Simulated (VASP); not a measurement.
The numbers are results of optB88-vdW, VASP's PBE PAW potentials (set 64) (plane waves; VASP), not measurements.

A VASP calculation is set up with these files.

INCAR:
```
SYSTEM = ZrB2
PREC = Accurate
ENCUT = 520
EDIFF = 1E-7
NELM = 100
ALGO = Normal
LREAL = .FALSE.
LASPH = .TRUE.
ISMEAR = 0
SIGMA = 0.05
GGA = BO
PARAM1 = 0.1833333333
PARAM2 = 0.22
LUSE_VDW = .TRUE.
AGGAC = 0.0
LMAXMIX = 4
LWAVE = .FALSE.
LCHARG = .FALSE.
LORBIT = 11
ICHARG = 11
```

### KPOINTS
```
k-points along high-symmetry lines
10
Line-mode
Reciprocal
  0.000000   0.000000   0.000000 ! GAMMA
 -0.000000   0.500000   0.000000 ! M

 -0.000000   0.500000   0.000000 ! M
 -0.333333   0.666667   0.000000 ! K

 -0.333333   0.666667   0.000000 ! K
  0.000000   0.000000   0.000000 ! GAMMA

  0.000000   0.000000   0.000000 ! GAMMA
  0.000000   0.000000   0.500000 ! A

  0.000000   0.000000   0.500000 ! A
 -0.000000   0.500000   0.500000 ! L

 -0.000000   0.500000   0.500000 ! L
 -0.333333   0.666667   0.500000 ! H

 -0.333333   0.666667   0.500000 ! H
  0.000000   0.000000   0.500000 ! A

 -0.000000   0.500000   0.500000 ! L
 -0.000000   0.500000   0.000000 ! M

 -0.333333   0.666667   0.500000 ! H
 -0.333333   0.666667   0.000000 ! K
```

**POSCAR**
```
ZrB2
1
    1.5837116038    -2.7430694310     0.0000000000
    1.5837116038     2.7430694310     0.0000000000
    0.0000000000     0.0000000000     3.5656672452
Zr B
1 2
Direct
  0.0000000000   0.0000000000   0.0000000000
  0.3333330000   0.6666670000   0.5000000000
  0.6666670000   0.3333330000   0.5000000000
```

POTCAR, in this order: Zr_sv B (PBE.64 set). Program: vasp_std. Read from the step before: CHGCAR.

What VASP printed:

**OSZICAR**
```
       N       E                     dE             d eps       ncg     rms          rms(c)
DAV:   1     0.117872543323E+03    0.11787E+03   -0.99946E+03  2340   0.137E+03
DAV:   2    -0.143706184533E+02   -0.13224E+03   -0.12782E+03  2815   0.342E+02
DAV:   3    -0.196992674996E+02   -0.53286E+01   -0.52753E+01  3892   0.575E+01
DAV:   4    -0.197939031162E+02   -0.94636E-01   -0.94501E-01  2785   0.729E+00
DAV:   5    -0.197965043936E+02   -0.26013E-02   -0.26010E-02  3619   0.910E-01
DAV:   6    -0.197965238155E+02   -0.19422E-04   -0.19422E-04  2851   0.884E-02
DAV:   7    -0.197965241277E+02   -0.31218E-06   -0.31304E-06  3529   0.822E-03
DAV:   8    -0.197965241293E+02   -0.15864E-08   -0.15938E-08  2112   0.845E-04
   1 F= -.19796524E+02 E0= -.19795353E+02  d E =-.234281E-02
```

**OUTCAR**
```
 val. band max:       10.6582681665   @ k =  -0.1111   0.5556   0.0000

 cond. band min:      10.8203462630   @ k =  -0.0370   0.0741   0.5000



 k-point     1 :       0.0000    0.0000    0.0000
  band No.  band energies     occupation
      1     -38.4225      2.00000
      2     -16.6015      2.00000
      3     -16.0473      2.00000
      4     -16.0473      2.00000
      5      -2.2455      2.00000
      6       7.8163      2.00000
      7       7.8164      2.00000
      8       7.8469      2.00000
      9       7.9673      2.00000
     10      13.7074      0.00000
     11      13.7074      0.00000
     12      14.3381      0.00000
     13      14.3382      0.00000

 k-point     2 :       0.0000    0.0556    0.0000
  band No.  band energies     occupation
      1     -38.4191      2.00000
      2     -16.5965      2.00000
      3     -16.0770      2.00000
      4     -16.0538      2.00000
      5      -2.1843      2.00000
      6       7.6291      2.00000
      7       7.8174      2.00000
      8       7.8995      2.00000
      9       7.9097      2.00000
     10      13.6689      0.00000
     11      13.8091      0.00000
     12      13.9670      0.00000
     13      14.1017      0.00000

 k-point     3 :       0.0000    0.1111    0.0000
  band No.  band energies     occupation
      1     -38.4092      2.00000
      2     -16.5820      2.00000
      3     -16.1618      2.00000
      4     -16.0723      2.00000
      5      -2.0039      2.00000
      6       7.1320      2.00000
      7       7.7178      2.00000
      8       7.8130      2.00000
      9       8.0799      2.00000
     10      13.3120      0.00000
     11      13.5609      0.00000
     12      13.7765      0.00000
     13      14.0548      0.00000

 k-point     4 :       0.0000    0.1667    0.0000
  band No.  band energies     occupation
      1     -38.3941      2.00000
      2     -16.5597      2.00000
      3     -16.2893      2.00000
      4     -16.1005      2.00000
...
```

The density is held fixed in this step, so its total energy and stress have no physical meaning.

The compound is ZrB2 in the AlB2 type structure. It was relaxed first. It is a metal: the printed "val. band max" and "cond. band min" are only the nearest levels sampled below and above the Fermi level, and the space between them is no band gap.
